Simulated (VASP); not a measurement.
Calculation: PBEsol GGA, VASP's PBE PAW potentials (set 64) (plane waves; VASP).

Input for VASP

**POSCAR**
```
Be2C
4.3170550
  0.0000000000   0.4999999691   0.4999999691
  0.4999999691   0.0000000000   0.4999999691
  0.4999999691   0.4999999691   0.0000000000
Be C
2 1
direct
  0.2500000000   0.2500000000   0.2500000000
  0.7500000000   0.7500000000   0.7500000000
  0.0000000000   1.0000000000   1.0000000000
```

### INCAR
```
SYSTEM  =  Be2C
PREC  =  Accurate; ENCUT  =  520; LREAL  =  .FALSE.
LASPH  =  .TRUE.; ICHARG  =  11
EDIFF  =  1E-7; NELM  =  100; ALGO  =  Normal
ISMEAR  =  0; SIGMA  =  0.05
GGA  =  PS
LWAVE  =  .FALSE.; LCHARG  =  .FALSE.; LORBIT  =  11
```

KPOINTS:
```
k-points along high-symmetry lines
15
Line-mode
Reciprocal
  0.000000   0.000000   0.000000 ! GAMMA
  0.500000   0.000000   0.500000 ! X

  0.500000   0.000000   0.500000 ! X
  0.625000   0.250000   0.625000 ! U

  0.375000   0.375000   0.750000 ! K
  0.000000   0.000000   0.000000 ! GAMMA

  0.000000   0.000000   0.000000 ! GAMMA
  0.500000   0.500000   0.500000 ! L

  0.500000   0.500000   0.500000 ! L
  0.500000   0.250000   0.750000 ! W

  0.500000   0.250000   0.750000 ! W
  0.500000   0.000000   0.500000 ! X
```

POTCAR, in this order: Be C (PBE.64 set). Program: vasp_std. Read from the step before: CHGCAR.

Output

File OSZICAR:
```
       N       E                     dE             d eps       ncg     rms          rms(c)
DAV:   1     0.508219407746E+01    0.50822E+01   -0.41323E+03  1440   0.905E+02
DAV:   2    -0.161556868076E+02   -0.21238E+02   -0.20388E+02  2272   0.123E+02
DAV:   3    -0.165396786565E+02   -0.38399E+00   -0.36132E+00  1840   0.160E+01
DAV:   4    -0.165410202503E+02   -0.13416E-02   -0.13416E-02  2192   0.993E-01
DAV:   5    -0.165410231470E+02   -0.28967E-05   -0.28967E-05  1912   0.289E-02
DAV:   6    -0.165410231683E+02   -0.21297E-07   -0.21297E-07  2264   0.174E-03
   1 F= -.16541023E+02 E0= -.16541023E+02  d E =-.422894E-16
```

File OUTCAR:
```
 val. band max:        7.7757656255   @ k =   0.0000   0.0000   0.0000

 cond. band min:       8.8392140441   @ k =   0.5000   0.0000   0.5000



 k-point     1 :       0.0000    0.0000    0.0000
  band No.  band energies     occupation
      1      -7.3206      2.00000
      2       7.7758      2.00000
      3       7.7758      2.00000
      4       7.7758      2.00000
      5      11.8761      0.00000
      6      11.8761      0.00000
      7      11.8761      0.00000
      8      14.5753      0.00000

 k-point     2 :       0.0357    0.0000    0.0357
  band No.  band energies     occupation
      1      -7.2932      2.00000
      2       7.6224      2.00000
      3       7.6224      2.00000
      4       7.6789      2.00000
      5      11.8956      0.00000
      6      12.0563      0.00000
      7      12.0563      0.00000
      8      14.6319      0.00000

 k-point     3 :       0.0714    0.0000    0.0714
  band No.  band energies     occupation
      1      -7.2113      2.00000
      2       7.2301      2.00000
      3       7.2301      2.00000
      4       7.4048      2.00000
      5      11.9536      0.00000
      6      12.5282      0.00000
      7      12.5282      0.00000
      8      14.7424      0.00000

 k-point     4 :       0.1071    0.0000    0.1071
  band No.  band energies     occupation
      1      -7.0754      2.00000
      2       6.7162      2.00000
      3       6.7162      2.00000
      4       6.9920      2.00000
      5      12.0476      0.00000
      6      13.1721      0.00000
      7      13.1721      0.00000
      8      14.7189      0.00000

 k-point     5 :       0.1429    0.0000    0.1429
  band No.  band energies     occupation
      1      -6.8866      2.00000
      2       6.1625      2.00000
      3       6.1625      2.00000
      4       6.4807      2.00000
      5      12.1738      0.00000
      6      13.9034      0.00000
      7      13.9034      0.00000
      8      14.3234      0.00000
...
```

The density is held fixed in this step, so its total energy and stress have no physical meaning.

The compound is Be2C in the antifluorite structure. It was relaxed first.
